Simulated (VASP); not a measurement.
A run of VASP 6.6.1:

File POSCAR:

```
KLuTe2
1.0
    4.1897600700     -0.0096021800      0.0520060800
   -2.1031964200      3.6522877400     -0.0629846000
    0.1046761900     -2.5130525700      8.0902606300
Te Lu K
2 1 1
Direct
    0.2317940000      0.4625650000      0.6972820000
    0.7531670000      0.5311070000      0.3004760000
    0.5142970000      0.0090530000      0.4996700000
    0.0116220000      0.9925130000      0.9972860000
```

INCAR.step1

```
SYSTEM = KLuTe2
PREC = Accurate ; ENCUT = 520
ISMEAR = -5 ; SIGMA = 0.2481
LREAL = .False. ; LASPH = .True.
NELM = 100 ; GGA = PE
ALGO = Normal ; EDIFF = 1E-4
LWAVE = .True. ; LCHARG = .False.
```

Contents of INCAR.step2:

```
SYSTEM = KLuTe2
PREC = Accurate ; ENCUT = 520
EDIFF = 1E-6 ; ISMEAR = 0
SIGMA = 0.2481 ; LREAL = .False.
LASPH = .True. ; NELM = 100
ALGO = Normal ; ISIF = 2
LWAVE = .False. ; LCHARG = .False.
METAGGA = R2SCAN ; LMIXTAU = .True.
LORBIT = 11 ; ISTART = 1
```

KPOINTS

```
Automatic mesh
0
Gamma
  5 5 3
  0 0.5 0.5
```

Potentials or basis: VASP PAW PBE potentials, release 64 (Te, Lu, K_sv).

The run is started by

```bash
$ cat potpaw_PBE.64/Te/POTCAR potpaw_PBE.64/Lu/POTCAR potpaw_PBE.64/K_sv/POTCAR > POTCAR
$ cp INCAR.step1 INCAR
$ mpirun -np 1 vasp_std > vasp.out
$ cp INCAR.step2 INCAR
$ mpirun -np 1 vasp_std > vasp.out
```

Hardware: 1 thread of Intel(R) Xeon(R) Platinum 8488C (Sapphire Rapids) (shared host).

Estimate the wall time of this run.

Wall time 6.4 min on 1 thread of Intel(R) Xeon(R) Platinum 8488C (Sapphire Rapids), on a shared host, peak memory 0.36 GiB. Counts: scf iterations 11, k points 38.
